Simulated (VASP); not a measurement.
# Sc6Te2Rh (a cell with a defect) in VASP: further runs

Runs on Sc6Te2Rh (a cell with a defect). Level: PBE. Tasks: single point.

Program: VASP 6.6.1. These are calculated values, not measurements. Logs are shortened: lines on timing, memory, paths and dates and some standing lists are left out, and cuts for length are marked.

### 1 The structure

The cell holds a defect, 9 atoms: a = 7.566 Å, b = 7.624 Å, c = 3.915 Å, α = 90.98°, β = 90.10°, γ = 58.86°.

The cell was built by a generator and needn't be a form met in nature.

### 2 Single point, PBE

INCAR reads:

```
SYSTEM = Sc6Te2Rh
PREC = Accurate
ENCUT = 520
EDIFF = 1E-6
ISMEAR = 0
SIGMA = 0.1
LREAL = .False.
LASPH = .True.
NELM = 100
ALGO = Fast
ISIF = 2
LWAVE = .False.
LCHARG = .True.
GGA = PE
LELF = .True.
LVHAR = .True.
NBANDS = 56
```

KPOINTS reads:

```
Automatic mesh
0
Gamma
  4 3 6
  0 0 0
```

POSCAR reads:

```
Sc6Te2Rh
1.0
    3.7032840000      6.5981760000     -0.0062610000
   -3.7608370000      6.6314040000     -0.0666100000
    0.0300100000     -0.0209210000      3.9148980000
Sc Rh Te
6 1 2
Direct
    0.2419683517      0.7675136962      0.0104758926
    0.7546459239      0.0034338599      1.0159617358
   -0.0061972185      0.2318517918      0.9864997369
    0.4250586979     -0.0094043931      0.5035499944
   -0.0120354530      0.6305517963      0.5080381918
    1.0122222457     -0.0086766367      0.5087349843
    0.6188177516      0.3768611427      0.4859197197
    0.3354806198      0.3243789618     -0.0063515507
    0.6678936251      0.6644216226      0.0099848850
```

Potentials or basis: VASP PAW PBE potentials, release 64 (Sc_sv, Rh_pv, Te).

Started as:

```sh
> cat potpaw_PBE.64/Sc_sv/POTCAR potpaw_PBE.64/Rh_pv/POTCAR potpaw_PBE.64/Te/POTCAR > POTCAR
> mpirun -np 1 vasp_std > vasp.out
```

OUTCAR:

```text
SYSTEM = Sc6Te2Rh
   PREC = Accurate
   ENCUT = 520
   EDIFF = 1E-6
   ISMEAR = 0
   LREAL = .False.
   LASPH = .True.
   NELM = 100
   ISIF = 2
   GGA = PE

 ion  position               nearest neighbor table
   1  0.242  0.768  0.010-   6 2.56   6 2.61   9 2.90   3 3.03   8 3.07   2 3.16   5 3.26   5 3.28
                             4 3.29   4 3.36
   2  0.755  0.003  0.016-   6 2.71   6 2.75   8 2.83   9 2.98   7 3.06   3 3.10   5 3.13   5 3.15
                             1 3.16   4 3.19   4 3.24   7 3.26
   3  0.994  0.232  0.986-   6 2.55   6 2.73   9 2.92   8 3.01   1 3.03   2 3.10   7 3.13   7 3.15
                             4 3.36
   4  0.425  0.991  0.504-   9 2.90   8 2.94   9 2.99   8 3.05   6 3.12   2 3.19   2 3.24   1 3.29
                             3 3.36   1 3.36
   5  0.988  0.631  0.508-   6 2.85   9 3.01   9 3.02   8 3.12   2 3.13   2 3.15   8 3.15   1 3.26
                             1 3.28
   6  0.012  0.991  0.509-   3 2.55   1 2.56   1 2.61   2 2.71   3 2.73   2 2.75   5 2.85   7 2.91
                             4 3.12
   7  0.619  0.377  0.486-   6 2.91   8 3.05   2 3.06   9 3.07   8 3.10   3 3.13   9 3.14   3 3.15
                             2 3.26
   8  0.335  0.324  0.994-   2 2.83   4 2.94   3 3.01   4 3.05   7 3.05   1 3.07   7 3.10   5 3.12
                             5 3.15
   9  0.668  0.664  0.010-   1 2.90   4 2.90   3 2.92   2 2.98   4 2.99   5 3.01   5 3.02   7 3.07
                             7 3.14

  LATTYP: Found a triclinic cell.
 ALAT       =     7.6238999760
 B/A-ratio  =     0.9924567973
 C/A-ratio  =     0.5135257455
 COS(alpha) =     0.0017356838
 COS(beta)  =     0.0171659095
 COS(gamma) =     0.5170829129

  Lattice vectors:

 A1 = (  -3.7608370000,   6.6314040000,  -0.0666100000)
 A2 = (   3.7032840000,   6.5981760000,  -0.0062610000)
 A3 = (  -0.0300100000,   0.0209210000,  -3.9148980000)

Analysis of symmetry for initial positions (statically):
=====================================================================
 Subroutine PRICEL returns:
 Original cell was already a primitive cell.

 Routine SETGRP: Setting up the symmetry group for a
 triclinic supercell.

 Subroutine GETGRP returns: Found  1 space group operations
 (whereof  1 operations were pure point group operations)
 out of a pool of  2 trial point group operations.

The static configuration has the point symmetry C_1 .

Analysis of symmetry for dynamics (positions and initial velocities):
=====================================================================
 Subroutine PRICEL returns:
 Original cell was already a primitive cell.

 Routine SETGRP: Setting up the symmetry group for a
 triclinic supercell.

 Subroutine GETGRP returns: Found  1 space group operations
 (whereof  1 operations were pure point group operations)
 out of a pool of  2 trial point group operations.

The dynamic configuration has the point symmetry C_1 .

 Subroutine INISYM returns: Found  1 space group operations
 (whereof  1 operations are pure point group operations),
 and found     1 'primitive' translations

----------------------------------------------------------------------------------------

                                     Primitive cell

  volume of cell :     193.2712

  direct lattice vectors                    reciprocal lattice vectors
     3.703284000  6.598176000 -0.006261000     0.134318364  0.076169089 -0.000622586
    -3.760837000  6.631404000 -0.066610000    -0.133651831  0.075014612  0.001425394
     0.030010000 -0.020921000  3.914898000    -0.002059206  0.001398151  0.255457753

  length of vectors
     7.566391353  7.623899976  3.915068919     0.154413537  0.153271118  0.255469879

  position of ions in fractional coordinates (direct lattice)
     0.241968352  0.767513696  0.010475893
     0.754645924  0.003433860  0.015961736
     0.993802782  0.231851792  0.986499737
     0.425058698  0.990595607  0.503549994
     0.987964547  0.630551796  0.508038192
     0.012222246  0.991323363  0.508734984
     0.618817752  0.376861143  0.485919720
     0.335480620  0.324378962  0.993648449
     0.667893625  0.664421623  0.009984885

  ion indices of the primitive-cell ions
   primitive index   ion index
                 1           1
                 2           2
                 3           3
                 4           4
                 5           5
                 6           6
                 7           7
                 8           8
                 9           9

----------------------------------------------------------------------------------------

 KPOINTS: Automatic mesh

Automatic generation of k-mesh.
 Grid dimensions read from file:
 generate k-points for:    4    3    6

 Generating k-lattice:

  Cartesian coordinates                     Fractional coordinates (reciprocal lattice)
     0.033579591  0.019042272 -0.000155646     0.250000000 -0.000000000  0.000000000
    -0.044550610  0.025004871  0.000475131    -0.000000000  0.333333333 -0.000000000
    -0.000343201  0.000233025  0.042576292    -0.000000000  0.000000000  0.166666667

  Length of vectors
     0.038603384  0.051090373  0.042578313

  Shift w.r.t. Gamma in fractional coordinates (k-lattice)
     0.000000000  0.000000000  0.000000000

 Subroutine IBZKPT returns following result:
 ===========================================

 Found     38 irreducible k-points:

 Following reciprocal coordinates:
            Coordinates               Weight
  0.000000  0.000000  0.000000      1.000000
  0.250000  0.000000 -0.000000      2.000000
  0.500000  0.000000 -0.000000      1.000000
  0.000000  0.333333  0.000000      2.000000
  0.250000  0.333333  0.000000      2.000000
  0.500000  0.333333  0.000000      2.000000
[... 16 lines left out ...]
 -0.250000 -0.000000  0.333333      2.000000
  0.000000  0.333333  0.333333      2.000000
 [... further k-points ...]
   k-points           NKPTS =     38   k-points in BZ     NKDIM =     38   number of bands    NBANDS=     56
   number of dos      NEDOS =    301   number of ions     NIONS =      9
   total plane-waves  NPLWV = 100800
   dimension x,y,z NGX =    56 NGY =   60 NGZ =   30
   dimension x,y,z NGXF=   112 NGYF=  120 NGZF=   60
   ions per type =               6   1   2
   NGX,Y,Z   is equivalent  to a cutoff of  12.30, 13.08, 12.74 a.u.
   NGXF,Y,Z  is equivalent  to a cutoff of  24.61, 26.17, 25.48 a.u.
 SYSTEM =  Sc6Te2Rh
   PREC   = accura    normal or accurate (medium, high low for compatibility)
   ISTART =      0    job   : 0-new  1-cont  2-samecut
   ICHARG =      2    charge: 1-file 2-atom 10-const
   ISPIN  =      1    spin polarized calculation?
   LNONCOLLINEAR =      F non collinear calculations
   LSORBIT =      F    spin-orbit coupling
   LASPH  =      T    aspherical Exc in radial PAW
   ENCUT  =  520.0 eV  38.22 Ry    6.18 a.u.  14.07 14.18  7.28*2*pi/ulx,y,z
   NELM   =    100;   NELMIN=  2; NELMDL= -5     # of ELM steps
   EDIFF  = 0.1E-05   stopping-criterion for ELM
   LREAL  =      F    real-space projection
   EDIFFG = 0.1E-04   stopping-criterion for IOM
   NSW    =      0    number of steps for IOM
   IBRION =     -1    ionic relax: 0-MD 1-quasi-New 2-CG
   NFREE  =      0    steps in history (QN), initial steepest desc. (CG)
   ISIF   =      2    stress and relaxation
   ISYM   =      2    0-nonsym 1-usesym 2-fastsym
   POTIM  = 0.5000    time-step for ionic-motion
   TEBEG  =    0.0;   TEEND  =   0.0 temperature during run
   PSTRESS=    0.0 pullay stress
   NELECT =      93.0000    total number of electrons
   NUPDOWN=      -1.0000    fix difference up-down
   EMIN   =  10.00;   EMAX   =-10.00  energy-range for DOS
   EFERMI =   0.00;   METHOD = LEGACY
   ISMEAR =     0;   SIGMA  =   0.10  broadening in eV -4-tet -1-fermi 0-gaus
   EFERMI_NEDOS =   21; number of points for ismear=-14 and -15
   IALGO  =     68    algorithm
   IMIX   =      4    mixing-type and parameters
     AMIX     =   0.40;   BMIX     =  1.00
     AMIX_MAG =   1.60;   BMIX_MAG =  1.00
  volume/ion in A,a.u.               =      21.47       144.92
  Fermi-wavevector in a.u.,A,eV,Ry     =   1.282862  2.424258 22.391596  1.645736
  Thomas-Fermi vector in A             =   2.415149
   LORBIT       =      0    0 simple, 1 ext, 2 COOP (PROOUT), +10 PAW based schemes
   GGA     = PE    functional components
   LHFCALC =     F    Hartree Fock is set to
   AEXX    =    0.0000 exact exchange contribution
   IVDW    =     0    specifies the selected vdW correction
   LEPSILON=     F    determine dielectric tensor
   LRPA    =     F    only Hartree local field effects (RPA)
 non-spin polarized calculation
 RMM-DIIS sequential band-by-band and
 Gauss-broadening in eV      SIGMA  =   0.10
  energy-cutoff  :      520.00
  volume of cell :      193.27
 maximum number of plane-waves:      5233
   NGX = 29   NGY = 29   NGZ = 15

 number of electron      93.0000006 magnetization

 Free energy of the ion-electron system (eV)
  ---------------------------------------------------
  ext. energy  EPLUGINS =         0.00000000
  ---------------------------------------------------
  free energy    TOTEN  =       -52.91172822 eV

  energy without entropy =      -52.85238696  energy(sigma->0) =      -52.88205759

 E-fermi :   6.3331     XC(G=0): -10.6662

 val. band max:        6.3311370231   @ k =   0.5000  -0.3333   0.3333
 cond. band min:       6.3345792893   @ k =   0.0000   0.0000   0.3333
 fundamental gap:      0.0034422662
 Fermi energy:         6.3331496092

 k-point     1 :       0.0000    0.0000    0.0000
  band No.  band energies     occupation
      1     -43.2656      2.00000
      2     -43.2213      2.00000
      3     -42.8506      2.00000
      4     -42.6433      2.00000
      5     -42.5397      2.00000
      6     -41.7634      2.00000
[... 48 lines left out ...]
     55       8.2637      0.00000
     56       8.4233      0.00000

 k-point     2 :       0.2500    0.0000   -0.0000
  band No.  band energies     occupation
      1     -43.2655      2.00000
      2     -43.2213      2.00000
      3     -42.8506      2.00000
      4     -42.6434      2.00000
      5     -42.5396      2.00000
      6     -41.7634      2.00000
[... 1291 lines left out ...]
  band No.  band energies     occupation
      1     -43.2636      2.00000
      2     -43.2192      2.00000
      3     -42.8391      2.00000
      4     -42.6371      2.00000
      5     -42.5263      2.00000
      6     -41.7924      2.00000
[... 48 lines left out ...]
     55       8.1340      0.00000
     56       8.3920      0.00000

 [... further k-points ...]
[... 5 lines left out ...]
  --------------------------------------------------------------------------------------
  -------------------------------------------------------------------------------------
  Total        6.3038498      5.8784144      7.9374989     -1.3288027      1.0140253     -1.3186623
  in kB       52.2575693     48.7308004     65.8001716    -11.0154909      8.4060537    -10.9314293
  external PRESSURE =      55.5961804 kB  Pullay stress =       0.0000000 kB

 VOLUME and BASIS-vectors are now :
 -----------------------------------------------------------------------------
  energy-cutoff  :      520.00
  volume of cell :      193.27
      direct lattice vectors                 reciprocal lattice vectors
     3.703284000  6.598176000 -0.006261000     0.134318364  0.076169089 -0.000622586
    -3.760837000  6.631404000 -0.066610000    -0.133651831  0.075014612  0.001425394
     0.030010000 -0.020921000  3.914898000    -0.002059206  0.001398151  0.255457753

 POSITION                                       TOTAL-FORCE (eV/Angst)
 -----------------------------------------------------------------------------------
     -1.99010      6.68602     -0.01163         1.995663     -0.518533     -0.175369
      2.78223      5.00172      0.05754        -0.701990     -0.236469      0.030893
      2.83798      8.07415      3.84038        -1.675601      1.583991      0.367956
     -2.13624      9.36312      1.90270        -0.401239     -0.042885      0.065799
      1.30256     10.68958      1.94073         1.328743     -0.973571     -0.078400
     -3.66768      6.64387      1.92554        -0.850036     -0.015778     -0.170889
      0.88893      6.57202      1.87335         1.006262     -0.012556     -0.057776
      0.05226      4.34386      3.86633        -0.973673      0.418800      0.133685
     -0.02508      8.81272     -0.00935         0.271871     -0.203000     -0.115899
 -----------------------------------------------------------------------------------
    total drift:                               -0.000241     -0.000073      0.000481

  FREE ENERGIE OF THE ION-ELECTRON SYSTEM (eV)
  ---------------------------------------------------
  free  energy   TOTEN  =       -52.9117282191 eV

  energy  without entropy=      -52.8523869614  energy(sigma->0) =      -52.88205759
```

Run time: 10 min. Hardware: 1 thread of AMD EPYC 9R45 (Zen 5), shared host; peak memory 0.5 GiB.

What came out:

```yaml
Free_energy: -52.9117 eV
Pressure: 5.6 GPa
Largest_force: 2.335 eV/Å
Band_gap_on_the_k_mesh: none (metal or under the smearing width)
```

Forces on the atoms (eV/Å):
```
Sc   1.996 -0.519 -0.175
Sc  -0.702 -0.236  0.031
Sc  -1.676  1.584  0.368
Sc  -0.401 -0.043  0.066
Sc   1.329 -0.974 -0.078
Sc  -0.850 -0.016 -0.171
Rh   1.006 -0.013 -0.058
Te  -0.974  0.419  0.134
Te   0.272 -0.203 -0.116
```

Stress tensor (GPa, compression positive):
```
 5.23 -1.10 -1.09
-1.10  4.87  0.84
-1.09  0.84  6.58
```

### 3 Single point, PBE

INCAR reads:

```
SYSTEM = Sc6Te2Rh
  ALGO = Fast
  EDIFF = 1E-6
  ENCUT = 520
  GGA = PE
  ISIF = 2
  ISMEAR = 0
  LASPH = .TRUE.
  LCHARG = .FALSE.
  LREAL = .FALSE.
  LWAVE = .FALSE.
  NBANDS = 56
  NELM = 100
  PREC = Accurate
  SIGMA = 0.1
```

KPOINTS reads:

```
k-points
0
G
  4 3 6
  0 0 0
```

POSCAR reads:

```
Sc6Te2Rh
1.0
    3.7032840000      6.5981760000     -0.0062610000
   -3.7608370000      6.6314040000     -0.0666100000
    0.0300100000     -0.0209210000      3.9148980000
Sc Rh Te
6 1 2
Direct
    0.2474521982      0.7704759429      0.0123514587
    0.7436863862     -0.0003159934      1.0361447915
   -0.0247034685      0.2406051423      0.9977567845
    0.4538562837     -0.0221769511      0.5122755146
   -0.0223051757      0.6498810712      0.5158673165
    1.0212222088     -0.0135696019      0.5220284158
    0.6249688164      0.3705024958      0.4680931920
    0.3316899927      0.3316735281     -0.0154337393
    0.6654742783      0.6588623906      0.0111899105
```

Potentials or basis: VASP PAW PBE potentials, release 64 (Sc_sv, Rh_pv, Te).

Started as:

```sh
> cat potpaw_PBE.64/Sc_sv/POTCAR potpaw_PBE.64/Rh_pv/POTCAR potpaw_PBE.64/Te/POTCAR > POTCAR
> mpirun -np 1 vasp_std > vasp.out
```

It took 9.8 min on 1 thread of AMD EPYC 9R45 (Zen 5), shared host; peak memory 0.49 GiB.

It converged, with:

```
Free energy            : -52.5254 eV
Pressure               : 6.4 GPa
Largest force          : 2.481 eV/Å
Band gap on the k mesh : none (metal or under the smearing width)
```

Forces on the atoms (eV/Å):
```
Sc   1.765 -0.877  0.028
Sc  -0.376  1.003 -0.153
Sc  -1.286  1.573  0.346
Sc  -1.569 -0.543  0.119
Sc   2.076 -1.357 -0.066
Sc  -1.110 -0.028 -0.317
Rh   1.061  0.062 -0.144
Te  -0.920  0.060  0.207
Te   0.358  0.105 -0.020
```

Stress tensor (GPa, compression positive):
```
 7.31 -2.42 -0.82
-2.42  4.82  0.69
-0.82  0.69  7.18
```

Levels at points of the mesh, in eV from the Fermi level:
```tsv
k point	band 43	band 44	band 45	band 46	band 47	band 48	band 49	band 50	band 51	band 52
(0.00, 0.00, 0.00)	-0.83	-0.71	-0.13	0.02	0.10	0.23	0.49	0.65	0.79	1.17
(0.50, 0.00, 0.00)	-0.76	-0.49	-0.31	-0.24	-0.10	0.25	0.53	0.65	0.92	1.24
(0.00, 0.00, 0.50)	-0.57	-0.52	-0.38	-0.26	-0.21	0.36	0.49	0.69	0.89	1.43
(0.50, 0.00, 0.50)	-0.69	-0.59	-0.43	-0.22	-0.11	0.00	0.53	0.73	0.82	1.17
```

### 4 Single point, PBE

INCAR reads:

```
  ALGO = Fast
  EDIFF = 1E-6
  ENCUT = 520
  GGA = PE
  ISIF = 2
  ISMEAR = 0
  LASPH = T
  LCHARG = F
  LREAL = F
  LWAVE = F
  NBANDS = 56
  NELM = 100
  PREC = Accurate
  SIGMA = 0.1
```

KPOINTS reads:

```
k-points
0
Gamma
  4 3 6
```

POSCAR reads:

```
Sc6Te2Rh
1.0
    3.7032840000      6.5981760000     -0.0062610000
   -3.7608370000      6.6314040000     -0.0666100000
    0.0300100000     -0.0209210000      3.9148980000
Sc Rh Te
6 1 2
Direct
    0.2587437625      0.7622169065      0.0140589264
    0.7342397034      0.0007792322      1.0534961522
   -0.0436798065      0.2591144528      1.0115944616
    0.4715229097     -0.0279996920      0.5215753119
   -0.0254607299      0.6540235673      0.5223040550
    1.0240793728     -0.0127855000      0.5316248645
    0.6331003674      0.3623166923      0.4509350579
    0.3266212519      0.3401215239     -0.0231470985
    0.6639017550      0.6533345189      0.0122254274
```

Started as:

```sh
> cat potpaw_PBE.64/Sc_sv/POTCAR potpaw_PBE.64/Rh_pv/POTCAR potpaw_PBE.64/Te/POTCAR > POTCAR
> mpirun -np 1 vasp_std > vasp.out
```

Run time: 9.5 min. Hardware: 1 thread of AMD EPYC 9R45 (Zen 5), shared host; peak memory 0.49 GiB.

It converged, with:

* Free energy: -52.4016 eV
* Pressure: 7.5 GPa
* Largest force: 2.551 eV/Å
* Band gap on the k mesh: none (metal or under the smearing width)

Forces in eV/Å, atoms in the order of the input:
```
Sc   1.048 -1.006  0.152
Sc  -0.111  1.720 -0.398
Sc   0.117  0.928  0.239
Sc  -2.167 -1.007  0.140
Sc   2.200 -1.291 -0.021
Sc  -1.082 -0.003 -0.337
Rh   0.976  0.004 -0.112
Te  -0.722 -0.221  0.280
Te  -0.258  0.874  0.057
```

Stress tensor (GPa, compression positive):
```
10.21 -2.68 -0.53
-2.68  5.11  0.27
-0.53  0.27  7.19
```

Levels at points of the mesh, in eV from the Fermi level:
| k point | band 44 | band 45 | band 46 | band 47 | band 48 | band 49 | band 50 | band 51 |
| --- | --- | --- | --- | --- | --- | --- | --- | --- |
| (0.00, 0.00, 0.00) | -0.80 | -0.18 | 0.00 | 0.10 | 0.25 | 0.48 | 0.55 | 0.66 |
| (0.50, 0.00, 0.00) | -0.55 | -0.35 | -0.22 | -0.03 | 0.20 | 0.44 | 0.59 | 0.85 |
| (0.00, 0.00, 0.50) | -0.65 | -0.46 | -0.20 | -0.18 | 0.38 | 0.53 | 0.70 | 0.90 |
| (0.50, 0.00, 0.50) | -0.55 | -0.53 | -0.23 | -0.10 | -0.03 | 0.50 | 0.67 | 0.74 |

Spin-orbit coupling is left out, which matters for the levels of Te.
